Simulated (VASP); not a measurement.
Level of theory: PBE GGA, VASP's PBE PAW potentials (set 64) (plane waves; VASP).

Input for VASP

**KPOINTS**
```
Automatic
0
G
1 1 1
0 0 0
```

**INCAR**
```
# general
SYSTEM    =AsSi215
PREC      =Normal
ENCUT     =400
LREAL     =Auto
LASPH     =.TRUE.
ISYM      =0

# electronic loop
EDIFF     =1E-6
NELM      =100
NELMIN    =4
ALGO      =Fast
LMAXMIX   =4

# smearing
ISMEAR    =0
SIGMA     =0.05

# functional
GGA       =PE

# spin
ISPIN     =2
MAGMOM    =216*0.0046
NUPDOWN   =1

# output
LWAVE     =.FALSE.
LCHARG    =.FALSE.
LORBIT    =11

# other
LHYPERFINE=.TRUE.
```

### POSCAR
```
AsSi215
1
   16.4056120506     0.0000000000     0.0000000000
    0.0000000000    16.4056120506     0.0000000000
    0.0000000000     0.0000000000    16.4056120506
Si As
215 1
Direct
  0.6667189806   0.9999977687   0.9999999931
  0.7499991638   0.0833704378   0.0833709008
  0.8333534439   0.1666762420   0.0000155178
  0.9166388267   0.2500670427   0.0833673848
  0.8333508139   0.0000147070   0.1666712960
  0.9166598919   0.0833458907   0.2500518143
  0.3333256753   0.0000431627   0.0000655137
  0.4167133051   0.0834473751   0.0834485079
  0.4999753366   0.1667365080   0.9998965864
  0.5834096856   0.2499002162   0.0831906569
  0.6666179990   0.3333704376   0.9999500906
  0.7499946282   0.4166071689   0.0833478284
  0.8332745309   0.4999500726   0.9999904443
  0.9166923358   0.5832483152   0.0833486365
  0.4999784391   0.9999206013   0.1667536166
  0.5833738838   0.0832479912   0.2499402884
  0.6665773435   0.1667495336   0.1667548274
  0.7502389330   0.2498506760   0.2498822146
  0.8334290068   0.3333608503   0.1666997267
  0.9166508176   0.4166493136   0.2500722543
  0.6666042017   0.9999672418   0.3333655112
  0.7499377462   0.0834021443   0.4166102877
  0.8334559360   0.1666728254   0.3333574779
  0.9166553778   0.2500782491   0.4166509636
  0.8332321754   0.0000084297   0.4999492975
  0.9166685901   0.0833237446   0.5832509361
  0.0000175327   0.0000182836   0.0000172185
  0.0833721074   0.0833699891   0.0833720202
  0.1666691757   0.1666741110   0.9999525930
  0.2500823573   0.2500640847   0.0832797424
  0.3333375014   0.3333405547   0.9998456254
  0.4166711709   0.4166881798   0.0830971533
  0.5000210884   0.5000047953   0.9997201271
  0.5832294518   0.5832527299   0.0832880795
  0.6666313398   0.6666349668   0.9999386311
  0.7499575495   0.7499541648   0.0833031914
  0.8333333649   0.8333302869   0.0000010519
  0.9166749610   0.9166703868   0.0833531896
  0.1666713816   0.9999574923   0.1666710029
  0.2500735271   0.0832867218   0.2500693791
  0.3329908987   0.1668094412   0.1668057225
  0.4174656383   0.2496613332   0.2496236264
  0.5000480307   0.3331530439   0.1662068163
  0.5840311032   0.4155500084   0.2492312915
  0.6666430011   0.5003314836   0.1666313270
  0.7499883216   0.5832078249   0.2500880453
  0.8333656385   0.6666576563   0.1666952979
  0.9167462118   0.7499876287   0.2500694507
  0.3333382823   0.9998576319   0.3333386702
  0.4166748087   0.0831229876   0.4166764654
  0.5000382360   0.1662880407   0.3331922370
  0.5838415789   0.2493982974   0.4156971547
  0.6670895414   0.3331750517   0.3332415600
  0.7501916644   0.4166633121   0.4166716972
  0.8334908924   0.4999927894   0.3333329883
  0.9166490063   0.5832942497   0.4166560091
  0.5000118061   0.9997415824   0.5000088910
  0.5832383885   0.0833024313   0.5832482657
  0.6665507377   0.1667077544   0.5003057805
  0.7499509348   0.2500870527   0.5831914710
  0.8334806249   0.3333295075   0.5000003124
  0.9166423613   0.4166527121   0.5832996149
  0.6666307711   0.9999479645   0.6666342153
  0.7499568451   0.0833007846   0.7499562379
  0.8333541973   0.1667046877   0.6666572593
  0.9167557836   0.2500779875   0.7499811642
  0.8333343145   0.0000007154   0.8333339723
  0.9166730398   0.0833481396   0.9166723415
  0.0000372997   0.3333214887   0.0000322583
  0.0834177305   0.4167193384   0.0834171050
  0.1667770787   0.4999767542   0.9999345408
  0.2499694042   0.5834065408   0.0832406205
  0.3333756356   0.6666306342   0.9999398943
  0.4166242039   0.7499142482   0.0834252542
  0.4999497888   0.8332207017   0.0000159428
  0.5832538845   0.9166715452   0.0833302282
  0.9999515123   0.1666735741   0.1666684673
  0.0832760737   0.2500651274   0.2500768513
  0.1667383442   0.3329778175   0.1667421843
  0.2494849297   0.4176837552   0.2495120896
  0.3332576899   0.5001252246   0.1662912452
  0.4158556078   0.5837171027   0.2494966299
  0.5002803964   0.6665257809   0.1667388782
  0.5831843458   0.7499469025   0.2500724240
  0.6666529303   0.8333489987   0.1666993817
  0.7499750794   0.9167569767   0.2500727605
  0.0000619368   0.0000416023   0.3333237171
  0.0834469483   0.0834424295   0.4167128107
  0.1667928331   0.1667984635   0.3329887269
  0.2495929620   0.2496442601   0.4175104573
  0.3303396989   0.3305778368   0.3303820464
  0.5032876839   0.5028333173   0.3299321773
  0.5837883587   0.5836660272   0.4174335687
  0.6665714542   0.6665667263   0.3330571008
  0.7499328096   0.7499328048   0.4167709341
  0.8332957579   0.8333001612   0.3333747219
  0.9166864712   0.9166735900   0.4166733121
  0.1667663417   0.9999293993   0.4999788143
  0.2499582253   0.0832596081   0.5833765782
  0.3332223367   0.1663128288   0.5000572939
  0.4157635329   0.2494822181   0.5837311644
  0.5029086431   0.3301539016   0.5027571594
  0.5836752872   0.4174606787   0.5836345627
  0.6669532646   0.5000385571   0.5000640475
  0.7500512600   0.5833440303   0.5833610275
  0.8333954626   0.6666003402   0.4999995388
  0.9166285511   0.7499568604   0.5832812494
  0.3333687485   0.9999664247   0.6666098671
  0.4166193897   0.0834337482   0.7499051630
  0.5002852188   0.1667498621   0.6664998946
  0.5831803346   0.2500832808   0.7499354586
  0.6665248869   0.3330729505   0.6665216862
  0.7498991528   0.4167624919   0.7498985175
  0.8333963285   0.4999932089   0.6666134387
  0.9166373280   0.5832759837   0.7499619329
  0.4999479985   0.0000193171   0.8332129735
  0.5832515828   0.0833185215   0.9166622162
  0.6666542896   0.1667052918   0.8333506838
  0.7499778354   0.2500803308   0.9167585240
  0.8332786334   0.3333797981   0.8332801241
  0.9166713061   0.4166715535   0.9166662583
  0.9999990766   0.6667153435   0.9999979815
  0.0833730163   0.7500026608   0.0833725560
  0.1666709126   0.8333481597   0.0000147116
  0.2500583436   0.9166196385   0.0833874551
  0.9999515335   0.4999781471   0.1667924884
  0.0832667990   0.5834061754   0.2500008070
  0.1667756736   0.6665666673   0.1667785209
  0.2500649764   0.7498786746   0.2500864684
  0.3333440110   0.8333382043   0.1667656296
  0.4166463678   0.9166486141   0.2500729572
  0.9998492784   0.3333441784   0.3333370478
  0.0831089413   0.4166987911   0.4166700644
  0.1663420999   0.5001517444   0.3333180108
  0.2496045265   0.5836359325   0.4159601507
  0.3333269630   0.6667590516   0.3333593246
  0.4166461335   0.7501179332   0.4166446494
  0.4999924568   0.8334545837   0.3333337516
  0.5832938801   0.9166387400   0.4166568357
  0.9999100958   0.1667441048   0.4999739695
  0.0831979921   0.2499147677   0.5834207423
  0.1662233620   0.3331875652   0.5000710060
  0.2493221136   0.4155845546   0.5840123752
  0.3301696928   0.5028311834   0.5033661259
  0.4175608270   0.5837529299   0.5838829418
  0.5000375157   0.6668687257   0.5000020840
  0.5833401231   0.7500056188   0.5833222654
  0.6665991563   0.8333797783   0.5000007312
  0.7499549647   0.9166262941   0.5832784973
  0.0000004012   0.9999980104   0.6667198628
  0.0833701680   0.0833695734   0.7499996677
  0.1667593261   0.1667510763   0.6665787455
  0.2499188672   0.2498468629   0.7502018541
  0.3332772004   0.3331673045   0.6670464573
  0.4166694683   0.4166486725   0.7501815294
  0.5001106635   0.5000122155   0.6669750158
  0.5833889493   0.5833399611   0.7500678779
  0.6665540732   0.6665492831   0.6665501387
  0.7499746402   0.7499781500   0.7499745549
  0.8333281742   0.8333239227   0.6666527771
  0.9166471764   0.9166463474   0.7499913029
  0.1666713720   0.0000146612   0.8333500177
  0.2500520767   0.0833444495   0.9166616357
  0.3333613642   0.1666719092   0.8334524907
  0.4166510105   0.2500791825   0.9166541754
  0.5000013549   0.3333274452   0.8334775345
  0.5832998774   0.4166508108   0.9166406906
  0.6666295940   0.4999895596   0.8334113092
  0.7499692092   0.5832779243   0.9166436925
  0.8333275460   0.6666478455   0.8333269216
  0.9166472835   0.7499912986   0.9166471350
  0.0000158992   0.8333485788   0.1666706102
  0.0833855949   0.9166213249   0.2500585239
  0.9999420472   0.6666330940   0.3333777046
  0.0834497358   0.7498863657   0.4166277084
  0.1667552302   0.8333423073   0.3333453033
  0.2500722961   0.9166435920   0.4166428953
  0.9997236881   0.5000062714   0.5000198043
  0.0832953773   0.5832515328   0.5832258145
  0.1667783699   0.6664771531   0.5002704053
  0.2500646808   0.7499542197   0.5831793357
  0.3333382141   0.8334551085   0.4999924473
  0.4166564012   0.9166419061   0.5832929780
  0.9999454734   0.3333714114   0.6666241501
  0.0833637124   0.4166094712   0.7499792078
  0.1666661155   0.5003154138   0.6666046961
  0.2500769656   0.5832015061   0.7499948390
  0.3330464698   0.6665969957   0.6666032310
  0.4167799113   0.7499549241   0.7499550525
  0.5000047094   0.8333708730   0.6665845042
  0.5832780103   0.9166187912   0.7499492708
  0.0000164046   0.1666758227   0.8333532997
  0.0833748634   0.2500682038   0.9166321762
  0.1667161292   0.3333555391   0.8334065334
  0.2500732906   0.4166474320   0.9166505677
  0.3333362031   0.4999893964   0.8334893699
  0.4166569166   0.5832941064   0.9166473692
  0.5000030232   0.6665953131   0.8333931340
  0.5832795244   0.7499543233   0.9166248003
  0.6666525549   0.8333241054   0.8333286028
  0.7499920620   0.9166468379   0.9166472352
  0.0000302231   0.8332136106   0.4999485453
  0.0833359476   0.9166782837   0.5832551569
  0.9999406014   0.6666341962   0.6666320068
  0.0833043940   0.7499541007   0.7499576427
  0.1666971055   0.8333511069   0.6666528622
  0.2500734476   0.9167538891   0.7499773246
  0.9999943880   0.4999491210   0.8332629161
  0.0833421859   0.5832496117   0.9166852092
  0.1666927768   0.6666579928   0.8333683486
  0.2500699962   0.7499863903   0.9167468018
  0.3333739289   0.8333106186   0.8333092396
  0.4166745093   0.9166862410   0.9166828033
  0.0000026063   0.8333294361   0.8333327648
  0.0833540246   0.9166714056   0.9166741926
  0.4167723350   0.4168461351   0.4166691096
```

POTCAR, in this order: Si As (PBE.64 set). Program: vasp_gam. Read from the step before: WAVECAR.

The run wrote:

File OSZICAR:
```
       N       E                     dE             d eps       ncg     rms          rms(c)
DAV:   1    -0.116751246941E+04   -0.11675E+04   -0.20700E-05  3360   0.677E-03    0.442E-03
RMM:   2    -0.116751246801E+04    0.13977E-05   -0.71380E-06  2123   0.276E-03    0.177E-03
RMM:   3    -0.116751246807E+04   -0.64159E-07   -0.25134E-06  1801   0.138E-03    0.155E-03
RMM:   4    -0.116751246810E+04   -0.26906E-07   -0.32818E-07  1464   0.625E-04
   1 F= -.11675125E+04 E0= -.11675098E+04  d E =-.534485E-02  mag=     1.0000
```

### OUTCAR
```
------------------------ aborting loop because EDIFF is reached ----------------------------------------
  FORCE on cell =-STRESS in cart. coord.  units (eV):
  Direction    XX          YY          ZZ          XY          YZ          ZX
  --------------------------------------------------------------------------------------
  Total        2.4285012      2.3827006      2.4312921      0.0070568      0.0102578     -0.0128748
  in kB        0.8811941      0.8645752      0.8822068      0.0025606      0.0037221     -0.0046717
  external PRESSURE =       0.8759920 kB  Pullay stress =       0.0000000 kB
  volume of cell :     4415.47
      direct lattice vectors                 reciprocal lattice vectors
    16.405612051  0.000000000  0.000000000     0.060954751  0.000000000  0.000000000
     0.000000000 16.405612051  0.000000000     0.000000000  0.060954751  0.000000000
     0.000000000  0.000000000 16.405612051     0.000000000  0.000000000  0.060954751
 POSITION                                       TOTAL-FORCE (eV/Angst)
 -----------------------------------------------------------------------------------
     10.93793     16.40558     16.40561        -0.000466     -0.000405     -0.000511
     12.30420      1.36774      1.36775        -0.000038     -0.000913     -0.001365
     13.67167      2.73443      0.00025        -0.000374      0.000096      0.000783
     15.03802      4.10250      1.36769         0.003969     -0.000426     -0.000014
     13.67163      0.00024      2.73434         0.000037     -0.000266      0.000101
     15.03837      1.36734      4.10225         0.002899      0.001345      0.000503
      5.46841      0.00071      0.00107         0.000576     -0.005912     -0.001813
      6.83644      1.36901      1.36902         0.002325     -0.005871     -0.006244
      8.20240      2.73541     16.40392         0.000833     -0.002580     -0.003084
      9.57119      4.09977      1.36479         0.003340     -0.002517     -0.005745
     10.93628      5.46915     16.40479         0.003816     -0.000034     -0.003800
     12.30412      6.83470      1.36737         0.001249      0.000701     -0.001620
     13.67038      8.20199     16.40546         0.002842      0.000512     -0.001970
     15.03890      9.56855      1.36739        -0.000237     -0.000203      0.001936
      8.20245     16.40431      2.73570         0.000085     -0.005034     -0.002594
      9.57061      1.36573      4.10042         0.005813     -0.007532     -0.004188
     10.93561      2.73563      2.73572         0.001799     -0.001958     -0.001560
     12.30813      4.09895      4.09947         0.005267     -0.000463      0.001629
     13.67291      5.46899      2.73481         0.008205      0.000460     -0.005305
     15.03822      6.83539      4.10259         0.001254      0.000673     -0.001229
     10.93605     16.40507      5.46907         0.003498     -0.005224      0.000206
     12.30319      1.36826      6.83475         0.004175     -0.004481     -0.000379
     13.67335      2.73437      5.46893         0.006355     -0.004622      0.000189
     15.03829      4.10269      6.83541         0.000563     -0.001631      0.000522
     13.66968      0.00014      8.20197         0.003652     -0.005558     -0.000779
     15.03851      1.36698      9.56859        -0.001649      0.003002      0.001055
      0.00029      0.00030      0.00028         0.000196     -0.000569      0.000216
      1.36777      1.36774      1.36777         0.002050      0.003396      0.002063
      2.73431      2.73439     16.40483         0.000607      0.000063     -0.003615
      4.10275      4.10245      1.36626        -0.004171     -0.000113     -0.008106
      5.46861      5.46866     16.40308        -0.003550     -0.003577     -0.004434
      6.83575      6.83602      1.36326         0.001469      0.000782     -0.003503
      8.20315      8.20288     16.40102         0.002690      0.003968     -0.005605
      9.56824      9.56862      1.36639         0.002650     -0.000913     -0.004653
     10.93650     10.93655     16.40461        -0.001892     -0.001629     -0.001875
     12.30351     12.30346      1.36664        -0.001875     -0.001961      0.002398
     13.67134     13.67129      0.00002         0.000495      0.000956     -0.000502
     15.03861     15.03854      1.36746        -0.000904     -0.000386      0.000574
      2.73435     16.40491      2.73434         0.000986     -0.005480      0.000913
      4.10261      1.36637      4.10254        -0.002718     -0.007784     -0.001800
      5.46292      2.73661      2.73655        -0.001908     -0.007046     -0.006304
      6.84878      4.09585      4.09523         0.005448     -0.007116     -0.005683
      8.20359      5.46558      2.72672         0.003207      0.000054     -0.001392
      9.58139      6.81735      4.08879        -0.010781      0.013494      0.011561
     10.93669      8.20824      2.73369         0.003016      0.000447     -0.005877
     12.30402      9.56788      4.10285         0.004375     -0.000498     -0.003932
     13.67187     10.93693      2.73474         0.001977     -0.002226      0.001007
     15.03978     12.30401      4.10254        -0.001280     -0.001258      0.000868
      5.46862     16.40328      5.46862        -0.003125     -0.006670     -0.002957
      6.83581      1.36368      6.83583         0.000471     -0.005616      0.000887
      8.20343      2.72806      5.46622        -0.000579     -0.001123     -0.001700
      9.57828      4.09153      6.81977        -0.002341      0.002964      0.001365
     10.94401      5.46594      5.46703         0.004981     -0.008661     -0.011023
     12.30735      6.83562      6.83575         0.002337     -0.002087     -0.003549
     13.67393      8.20269      5.46853         0.001389      0.002869     -0.002106
     15.03819      9.56930      6.83550        -0.002444      0.002579     -0.000666
      8.20300     16.40137      8.20295         0.001610     -0.007596      0.001875
      9.56838      1.36663      9.56854         0.001300     -0.006755     -0.000334
     10.93517      2.73494      8.20782         0.002394     -0.004029      0.000530
     12.30340      4.10283      9.56761         0.007212     -0.003683      0.002195
     13.67376      5.46847      8.20281         0.002205     -0.003039      0.002234
     15.03808      6.83544      9.56939        -0.002089     -0.000940      0.002585
     10.93649     16.40476     10.93654        -0.001692     -0.003748     -0.001915
     12.30350      1.36660     12.30349        -0.001673      0.003920     -0.001477
     13.67169      2.73489     10.93692         0.001758      0.000432     -0.003303
     15.03994      4.10268     12.30390        -0.004126     -0.000412     -0.000419
     13.67136      0.00001     13.67135         0.000027     -0.000945     -0.000063
     15.03858      1.36738     15.03857        -0.000361      0.002294     -0.000315
      0.00061      5.46834      0.00053        -0.003727      0.000466     -0.004018
      1.36852      6.83654      1.36851        -0.007730      0.003576     -0.007547
      2.73608      8.20242     16.40454        -0.003129      0.001003     -0.004862
      4.10090      9.57114      1.36561        -0.005048      0.005875     -0.007867
      5.46923     10.93648     16.40463        -0.000595      0.002513     -0.001957
      6.83498     12.30280      1.36864        -0.002852      0.007736     -0.007107
      8.20198     13.66950      0.00026        -0.000883      0.004860     -0.004107
      9.56864     15.03856      1.36708         0.000024     -0.001631      0.001801
     16.40482      2.73438      2.73430        -0.003536     -0.000193      0.000364
      1.36619      4.10247      4.10266        -0.008155     -0.000683     -0.003201
      2.73544      5.46270      2.73551        -0.000383      0.004407     -0.000841
      4.09295      6.85236      4.09340        -0.000384     -0.013298     -0.001043
      5.46730      8.20486      2.72811        -0.000342     -0.000809     -0.004825
      6.82237      9.57624      4.09314         0.002842      0.000630     -0.004510
      8.20741     10.93476      2.73545         0.005076      0.000781     -0.005537
      9.56750     12.30334      4.10259         0.003062      0.006736     -0.002014
     10.93685     13.67160      2.73481        -0.002612      0.002559      0.001552
     12.30380     15.03996      4.10260        -0.001711     -0.002431      0.000480
      0.00102      0.00068      5.46838        -0.002106     -0.006227      0.000800
      1.36900      1.36892      6.83643        -0.006449     -0.006313      0.002582
      2.73634      2.73643      5.46288        -0.004219     -0.005011     -0.001597
      4.09473      4.09557      6.84951        -0.003853     -0.006452      0.000924
      5.41942      5.42333      5.42012         0.001642     -0.002185      0.001714
      8.25674      8.24929      5.41274        -0.009783      0.002112      0.018245
      9.57741      9.57540      6.84825         0.002562      0.010818      0.000293
     10.93551     10.93544      5.46401         0.004378      0.004538     -0.002634
     12.30311     12.30311      6.83738         0.007922      0.006845      0.002797
     13.67073     13.67080      5.46922         0.004619      0.005466      0.000318
...
```
(Selected blocks of OUTCAR.)

### OUTCAR
```
 val. band max:        6.1991824452   @ k =   0.0000   0.0000   0.0000

 cond. band min:       6.2507357674   @ k =   0.0000   0.0000   0.0000


 Fermi energy:         6.2660191777

 spin component 1

 k-point     1 :       0.0000    0.0000    0.0000
  band No.  band energies     occupation
      1      -6.8064      1.00000
      2      -6.1383      1.00000
      3      -5.7253      1.00000
      4      -5.7252      1.00000
      5      -5.7248      1.00000
      6      -5.7091      1.00000
      7      -5.7089      1.00000
      8      -5.5867      1.00000
      9      -5.2855      1.00000
     10      -5.2854      1.00000
     11      -5.2852      1.00000
     12      -5.2641      1.00000
     13      -5.2641      1.00000
     14      -5.2637      1.00000
     15      -5.2524      1.00000
     16      -5.2522      1.00000
     17      -5.2517      1.00000
     18      -5.2513      1.00000
     19      -5.2513      1.00000
     20      -5.0373      1.00000
     21      -4.8538      1.00000
     22      -4.8536      1.00000
     23      -4.8533      1.00000
     24      -4.8438      1.00000
     25      -4.8435      1.00000
     26      -4.8425      1.00000
     27      -4.8402      1.00000
     28      -4.6476      1.00000
     29      -4.3383      1.00000
     30      -4.3383      1.00000
     31      -4.3366      1.00000
     32      -4.3269      1.00000
     33      -4.3269      1.00000
     34      -4.2412      1.00000
     35      -4.0058      1.00000
     36      -4.0055      1.00000
     37      -4.0051      1.00000
     38      -3.9597      1.00000
     39      -3.9592      1.00000
     40      -3.9589      1.00000
     41      -3.9583      1.00000
     42      -3.9582      1.00000
     43      -3.9569      1.00000
     44      -3.9565      1.00000
     45      -3.9564      1.00000
     46      -3.9433      1.00000
     47      -3.9429      1.00000
     48      -3.9428      1.00000
     49      -3.9423      1.00000
...
```

The supercell is sampled at Γ alone, which is coarse: total energies, pressure and levels can be off, energies of defects by several tenths of an eV.

The cell is a supercell with a defect, built from Si (diamond): As_Si.
